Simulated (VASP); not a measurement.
# LaBi2Au (P1) in VASP: single point with r2SCAN

Aim: the single point of LaBi2Au with r2SCAN.

Program: VASP 6.6.1. These are calculated values, not measurements. Logs are shortened: lines on timing, memory, paths and dates and some standing lists are left out, and cuts for length are marked.

### 1 The cell of the first run

The typed cell holds 8 atoms: a = 4.578 Å, b = 4.535 Å, c = 9.490 Å, α = 88.56°, β = 90.54°, γ = 90.47°.

### 2 Single point, r2SCAN

POSCAR

```
LaBi2Au
1.0
    4.5783408200     -0.0186399000     -0.0210428200
   -0.0186399000      4.5347802500      0.0561645400
   -0.0452250400      0.1207126500      9.4895541200
Bi La Au
4 2 2
Direct
    0.2598260000      0.2498110000      0.8316210000
    0.7690270000      0.7618420000      0.1768670000
    0.7432770000      0.2496790000      0.4814430000
    0.2524200000      0.7503650000      0.5026780000
    0.7522060000      0.7564060000      0.7630410000
    0.2409360000      0.2559920000      0.2324710000
    0.7283780000      0.2499300000      0.0150290000
    0.2232590000      0.7733860000      0.9943310000
```

INCAR.step1

```
ALGO = Normal ; EDIFF = 1E-4
ENCUT = 520 ; GGA = PE
ISMEAR = -1 ; LASPH = T
LCHARG = F ; LREAL = F
LWAVE = T ; NBANDS = 62
NELM = 100 ; PREC = Accurate
SIGMA = 0.1
```

INCAR.step2

```
ALGO = Normal ; EDIFF = 1E-6
ENCUT = 520 ; ISIF = 2
ISMEAR = -1 ; ISTART = 1
LASPH = T ; LCHARG = T
LELF = T ; LMIXTAU = T
LREAL = F ; LVHAR = T
LWAVE = F ; METAGGA = R2SCAN
NBANDS = 62 ; NELM = 100
PREC = Accurate ; SIGMA = 0.1
```

KPOINTS

```
Automatic mesh
0
Gamma
  4 4 2
  0.5 0.5 0
```

Potentials or basis: VASP PAW PBE potentials, release 64 (Bi_d, La, Au).

On the command line:

```
> cat potpaw_PBE.64/Bi_d/POTCAR potpaw_PBE.64/La/POTCAR potpaw_PBE.64/Au/POTCAR > POTCAR
> cp INCAR.step1 INCAR
> mpirun -np 1 vasp_std > vasp.out
> cp INCAR.step2 INCAR
> mpirun -np 1 vasp_std > vasp.out
```

OUTCAR:

```text
EDIFF = 1E-6
   ENCUT = 520
   ISIF = 2
   ISMEAR = -1
   ISTART = 1
   LASPH = T
   LREAL = F
   METAGGA = R2SCAN
   NELM = 100
   PREC = Accurate

 ion  position               nearest neighbor table
   1  0.260  0.250  0.832-   8 2.63   7 2.75   8 2.87   7 3.00   5 3.26   5 3.27   5 3.29   5 3.33
                             4 3.81   4 3.90
   2  0.769  0.762  0.177-   7 2.67   8 2.72   7 2.82   8 3.03   6 3.15   6 3.20   6 3.36   6 3.36
                             3 3.66   3 3.69   4 3.79   4 3.91
   3  0.743  0.250  0.481-   4 3.18   4 3.22   4 3.25   4 3.26   6 3.28   6 3.30   5 3.44   5 3.57
                             2 3.66   2 3.69
   4  0.252  0.750  0.503-   3 3.18   3 3.22   3 3.25   3 3.26   5 3.35   5 3.39   6 3.40   6 3.45
                             2 3.79   1 3.81   1 3.90   2 3.91
   5  0.752  0.756  0.763-   8 3.06   1 3.26   1 3.27   7 3.28   1 3.29   8 3.29   7 3.32   1 3.33
                             4 3.35   4 3.39   3 3.44   3 3.57
   6  0.241  0.256  0.232-   7 3.05   7 3.11   2 3.15   8 3.19   2 3.20   8 3.22   3 3.28   3 3.30
                             2 3.36   2 3.36   4 3.40   4 3.45
   7  0.728  0.250  0.015-   2 2.67   1 2.75   2 2.82   1 3.00   6 3.05   6 3.11   8 3.15   8 3.16
                             8 3.27   5 3.28   5 3.32   8 3.33
   8  0.223  0.773  0.994-   1 2.63   2 2.72   1 2.87   2 3.03   5 3.06   7 3.15   7 3.16   6 3.19
                             6 3.22   7 3.27   5 3.29   7 3.33

  LATTYP: Found a triclinic cell.
 ALAT       =     4.5351663495
 B/A-ratio  =     1.4151099287
 C/A-ratio  =     2.5612134671
 COS(alpha) =     0.0037288685
 COS(beta)  =     0.4142120109
 COS(gamma) =     0.7007820232

  Lattice vectors:

 A1 = (   0.0186399000,  -4.5347802500,  -0.0561645400)
 A2 = (  -4.5597009200,  -4.5161403500,  -0.0351217200)
 A3 = (   4.6422057600,  -4.6741328000,  -9.5667614800)

Analysis of symmetry for initial positions (statically):
=====================================================================
 Subroutine PRICEL returns:
 Original cell was already a primitive cell.

 Routine SETGRP: Setting up the symmetry group for a
 triclinic supercell.

 Subroutine GETGRP returns: Found  1 space group operations
 (whereof  1 operations were pure point group operations)
 out of a pool of  2 trial point group operations.

The static configuration has the point symmetry C_1 .

Analysis of symmetry for dynamics (positions and initial velocities):
=====================================================================
 Subroutine PRICEL returns:
 Original cell was already a primitive cell.

 Routine SETGRP: Setting up the symmetry group for a
 triclinic supercell.

 Subroutine GETGRP returns: Found  1 space group operations
 (whereof  1 operations were pure point group operations)
 out of a pool of  2 trial point group operations.

The dynamic configuration has the point symmetry C_1 .

 Subroutine INISYM returns: Found  1 space group operations
 (whereof  1 operations are pure point group operations),
 and found     1 'primitive' translations

----------------------------------------------------------------------------------------

                                     Primitive cell

  volume of cell :     196.9814

  direct lattice vectors                    reciprocal lattice vectors
     4.578340820 -0.018639900 -0.021042820     0.218428074  0.000885080  0.001029719
    -0.018639900  4.534780250  0.056164540     0.000885080  0.220556186 -0.002801385
    -0.045225040  0.120712650  9.489554120     0.000479120 -0.001303413  0.105397893

  length of vectors
     4.578427122  4.535166349  9.490429613     0.218432294  0.220575752  0.105407041

  position of ions in fractional coordinates (direct lattice)
     0.259826000  0.249811000  0.831621000
     0.769027000  0.761842000  0.176867000
     0.743277000  0.249679000  0.481443000
     0.252420000  0.750365000  0.502678000
     0.752206000  0.756406000  0.763041000
     0.240936000  0.255992000  0.232471000
     0.728378000  0.249930000  0.015029000
     0.223259000  0.773386000  0.994331000

  ion indices of the primitive-cell ions
   primitive index   ion index
                 1           1
                 2           2
                 3           3
                 4           4
                 5           5
                 6           6
                 7           7
                 8           8

----------------------------------------------------------------------------------------

 KPOINTS: Automatic mesh

Automatic generation of k-mesh.
 Grid dimensions read from file:
 generate k-points for:    4    4    2

 Generating k-lattice:

  Cartesian coordinates                     Fractional coordinates (reciprocal lattice)
     0.054607018  0.000221270  0.000257430     0.250000000 -0.000000000  0.000000000
     0.000221270  0.055139047 -0.000700346     0.000000000  0.250000000  0.000000000
     0.000239560 -0.000651707  0.052698946     0.000000000  0.000000000  0.500000000

  Length of vectors
     0.054608074  0.055143938  0.052703520

  Shift w.r.t. Gamma in fractional coordinates (k-lattice)
     0.500000000  0.500000000  0.000000000

 Subroutine IBZKPT returns following result:
 ===========================================

 Found     16 irreducible k-points:

 Following reciprocal coordinates:
            Coordinates               Weight
  0.125000  0.125000 -0.000000      2.000000
  0.375000  0.125000 -0.000000      2.000000
 -0.375000  0.125000 -0.000000      2.000000
 -0.125000  0.125000 -0.000000      2.000000
  0.125000  0.375000 -0.000000      2.000000
  0.375000  0.375000  0.000000      2.000000
[... 8 lines left out ...]
 -0.375000  0.375000  0.500000      2.000000
 -0.125000  0.375000  0.500000      2.000000
   k-points           NKPTS =     16   k-points in BZ     NKDIM =     16   number of bands    NBANDS=     62
   number of dos      NEDOS =    301   number of ions     NIONS =      8
   total plane-waves  NPLWV =  93312
   dimension x,y,z NGX =    36 NGY =   36 NGZ =   72
   dimension x,y,z NGXF=    72 NGYF=   72 NGZF=  144
   ions per type =               4   2   2
   NGX,Y,Z   is equivalent  to a cutoff of  13.07, 13.20, 12.61 a.u.
   NGXF,Y,Z  is equivalent  to a cutoff of  26.14, 26.39, 25.22 a.u.
 SYSTEM =  unknown system
   PREC   = accura    normal or accurate (medium, high low for compatibility)
   ISTART =      1    job   : 0-new  1-cont  2-samecut
   ICHARG =      0    charge: 1-file 2-atom 10-const
   ISPIN  =      1    spin polarized calculation?
   LNONCOLLINEAR =      F non collinear calculations
   LSORBIT =      F    spin-orbit coupling
   LASPH  =      T    aspherical Exc in radial PAW
   ENCUT  =  520.0 eV  38.22 Ry    6.18 a.u.   8.51  8.43 17.65*2*pi/ulx,y,z
   NELM   =    100;   NELMIN=  2; NELMDL=  0     # of ELM steps
   EDIFF  = 0.1E-05   stopping-criterion for ELM
   LREAL  =      F    real-space projection
   EDIFFG = 0.1E-04   stopping-criterion for IOM
   NSW    =      0    number of steps for IOM
   IBRION =     -1    ionic relax: 0-MD 1-quasi-New 2-CG
   NFREE  =      0    steps in history (QN), initial steepest desc. (CG)
   ISIF   =      2    stress and relaxation
   ISYM   =      2    0-nonsym 1-usesym 2-fastsym
   POTIM  = 0.5000    time-step for ionic-motion
   TEBEG  =    0.0;   TEEND  =   0.0 temperature during run
   PSTRESS=    0.0 pullay stress
   NELECT =     104.0000    total number of electrons
   NUPDOWN=      -1.0000    fix difference up-down
   EMIN   =  10.00;   EMAX   =-10.00  energy-range for DOS
   EFERMI =   0.00;   METHOD = LEGACY
   ISMEAR =    -1;   SIGMA  =   0.10  broadening in eV -4-tet -1-fermi 0-gaus
   EFERMI_NEDOS =   21; number of points for ismear=-14 and -15
   IALGO  =     38    algorithm
   IMIX   =      4    mixing-type and parameters
     AMIX     =   0.40;   BMIX     =  1.00
     AMIX_MAG =   1.60;   BMIX_MAG =  1.00
  volume/ion in A,a.u.               =      24.62       166.16
  Fermi-wavevector in a.u.,A,eV,Ry     =   1.323156  2.500401 23.820270  1.750740
  Thomas-Fermi vector in A             =   2.452784
   LORBIT       =      0    0 simple, 1 ext, 2 COOP (PROOUT), +10 PAW based schemes
   METAGGA = R2SCAN    functional components
   LHFCALC =     F    Hartree Fock is set to
   AEXX    =    0.0000 exact exchange contribution
   IVDW    =     0    specifies the selected vdW correction
   LEPSILON=     F    determine dielectric tensor
   LRPA    =     F    only Hartree local field effects (RPA)
 non-spin polarized calculation
  energy-cutoff  :      520.00
  volume of cell :      196.98
 maximum number of plane-waves:      5321
 NGX is ok and might be reduce to    36
   NGX = 17   NGY = 17   NGZ = 35

 number of electron     104.0000010 magnetization

 Free energy of the ion-electron system (eV)
  ---------------------------------------------------
  ext. energy  EPLUGINS =         0.00000000
  ---------------------------------------------------
  free energy    TOTEN  =      -398.93891011 eV

  energy without entropy =     -398.86999990  energy(sigma->0) =     -398.90445501

 E-fermi :  10.1731     XC(G=0): -12.0129

 val. band max:       10.0323993444   @ k =   0.3750   0.1250  -0.0000
 cond. band min:      10.2517681012   @ k =  -0.1250   0.1250  -0.0000
 fundamental gap:      0.2193687569
 Fermi energy:        10.1730547296

 k-point     1 :       0.1250    0.1250   -0.0000
  band No.  band energies     occupation
      1     -23.7838      2.00000
      2     -23.6067      2.00000
      3     -13.5181      2.00000
      4     -13.5015      2.00000
      5     -13.4924      2.00000
      6     -13.4692      2.00000
[... 54 lines left out ...]
     61      12.6237      0.00000
     62      12.6626      0.00000

 k-point     2 :       0.3750    0.1250   -0.0000
  band No.  band energies     occupation
      1     -23.7777      2.00000
      2     -23.5999      2.00000
      3     -13.5186      2.00000
      4     -13.5064      2.00000
      5     -13.4983      2.00000
      6     -13.4720      2.00000
[... 899 lines left out ...]
     61      12.6324      0.00000
     62      12.6927      0.00000

 k-point    16 :      -0.1250    0.3750    0.5000
  band No.  band energies     occupation
      1     -23.7774      2.00000
      2     -23.5997      2.00000
      3     -13.5222      2.00000
      4     -13.5014      2.00000
      5     -13.4964      2.00000
      6     -13.4708      2.00000
[... 54 lines left out ...]
     61      12.6455      0.00000
     62      12.6896      0.00000

------------------------ aborting loop because EDIFF is reached ----------------------------------------

  FORCE on cell =-STRESS in cart. coord.  units (eV):
  Direction    XX          YY          ZZ          XY          YZ          ZX
  --------------------------------------------------------------------------------------
  -------------------------------------------------------------------------------------
  Total       17.9061695     18.4328437     19.3783779      0.7904091     -3.5995529      0.9202395
  in kB      145.6424929    149.9262761    157.6169183      6.4289101    -29.2774992      7.4849048
  external PRESSURE =     151.0618958 kB  Pullay stress =       0.0000000 kB

 VOLUME and BASIS-vectors are now :
 -----------------------------------------------------------------------------
  energy-cutoff  :      520.00
  volume of cell :      196.98
      direct lattice vectors                 reciprocal lattice vectors
     4.578340820 -0.018639900 -0.021042820     0.218428074  0.000885080  0.001029719
    -0.018639900  4.534780250  0.056164540     0.000885080  0.220556186 -0.002801385
    -0.045225040  0.120712650  9.489554120     0.000479120 -0.001303413  0.105397893

 POSITION                                       TOTAL-FORCE (eV/Angst)
 -----------------------------------------------------------------------------------
      1.14731      1.22838      7.90028        -0.447050      1.162905     -2.011259
      3.49867      3.46180      1.70499        -1.202001     -0.854941      1.677961
      3.37655      1.17650      4.56706         0.159108      0.097902      1.052130
      1.11894      3.45871      4.80702        -0.119852     -0.063888     -0.213873
      3.39525      3.50822      7.26757        -0.075302     -0.126993     -0.657328
      1.08780      1.18444      2.21535         0.585678      0.195929      0.644565
      3.32942      1.12161      0.14133         0.337421      0.787376     -0.829677
      0.96277      3.62300      9.47450         0.761999     -1.198290      0.337482
 -----------------------------------------------------------------------------------
    total drift:                               -0.009179     -0.001293      0.003426

  FREE ENERGIE OF THE ION-ELECTRON SYSTEM (eV)
  ---------------------------------------------------
  free  energy   TOTEN  =      -398.9389101108 eV

  energy  without entropy=     -398.8699999037  energy(sigma->0) =     -398.90445501
```

Wall time 17 min (1 thread of Intel Xeon Platinum 8259CL at 2.50GHz (Skylake/Cascade Lake), shared host); peak memory 0.42 GiB.

Results:

```yaml
Free_energy: -398.9389 eV
Pressure: 15.1 GPa
Largest_force: 2.366 eV/Å
Band_gap_on_the_k_mesh: zero (bands 52 and 53 overlap by 0.50 eV)
```

Forces in eV/Å, atoms in the order of the input:
```
Bi  -0.447  1.163 -2.011
Bi  -1.202 -0.855  1.678
Bi   0.159  0.098  1.052
Bi  -0.120 -0.064 -0.214
La  -0.075 -0.127 -0.657
La   0.586  0.196  0.645
Au   0.337  0.787 -0.830
Au   0.762 -1.198  0.337
```

Stress tensor (GPa, compression positive):
```
14.56  0.64  0.75
 0.64 14.99 -2.93
 0.75 -2.93 15.76
```

Levels at points of the mesh, in eV from the Fermi level:
```
           k point  band 50  band 51  band 52  band 53  band 54  band 55
(0.12, 0.12, 0.00)    -0.81     0.09     0.25     0.71     0.96     1.29
```

Caveat: the cell stands under pressure; the PAW data sets were made with another functional, which shifts forces and pressure a little; spin-orbit coupling is left out, which moves the levels of the heavy elements.

The gap in the log of VASP goes by the Fermi energy; the results here count the filled bands.